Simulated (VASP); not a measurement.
Given:

Space group Fm-3m (No. 225); a = 4.856 Å, b = 4.856 Å, c = 4.856 Å, α = 90.00°, β = 90.00°, γ = 90.00°

```json
[
 {"atom": "Y", "site": "4a", "symmetry": "m-3m", "x": "0.0000", "y": "0.0000", "z": "0.0000"},
 {"atom": "N", "site": "4b", "symmetry": "m-3m", "x": "0.5000", "y": "0.5000", "z": "0.5000"}
]
```
(The calculation used a cell of 2 atoms; values per cell refer to that cell.)

The numbers are results of PBEsol GGA, VASP's PBE PAW potentials (set 64) (plane waves; VASP 6.6.1), not measurements. Run with 600 eV cut-off, 10×10×10 Γ-centred mesh, Gaussian smearing of 0.050 eV, potentials Y_sv N.

Each relaxation starts from this cell; other phases were not tried.

Question: The cell is relaxed at 2 GPa. What happens?

Answer: The volume per atom goes from 14.31 to 14.13 Å³ (-1.2 %), and the cell becomes a = 4.8357 Å, b = 4.8357 Å, c = 4.8357 Å, α = 90.00°, β = 90.00°, γ = 90.00°, space group Fm-3m. The gap on the mesh goes from 0.07 to 0.05 eV.

Question: The cell is relaxed at 15 GPa. What happens?

Answer: The volume per atom goes from 14.31 to 13.27 Å³ (-7.3 %), and the cell becomes a = b = c = 4.7348 Å, α = β = γ = 90.00°, space group Fm-3m. The gap on the mesh, 0.07 eV at the start, closes.

Failed runs are left out, and for metals the shear rows, which the mesh's noise covers.

The compound is YN in the rock salt structure.
